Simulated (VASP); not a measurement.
AlSb (zinc blende): the mBJ gap over mesh and path against the volume, with the cell scaled uniformly; LDA's own equilibrium is at 28.659 Å³/atom. VASP (PAW), 400 eV cut-off, 8×8×8 Γ-centred mesh, Gaussian smearing of 0.050 eV, potentials Al Sb. mBJ is a potential without an energy functional, so only the levels count.  Fit the value as a straight line in ln V.

```csv
V (Å³/atom),mBJ gap over mesh and path (eV)
26.08,1.568
26.939,1.629
27.799,1.682
28.659,1.729
29.519,1.770
30.378,1.746
```

Task: Fit the rows as the text says and predict the value at 25.22.

Result: The slope against ln V is 1.28 eV. It is not the deformation potential of a single gap: the gap rises up to 29.519 Å³/atom and falls at 30.378, where another conduction-band valley has become the lowest, and the line runs across this kink. The line misses the rows by up to 0.037 and gives 1.545 at 25.22. The run gave 1.499, -0.046 from the line.

Left out are failed runs and those whose mesh is unfit for this quantity.

The compound is AlSb in the zinc blende structure.
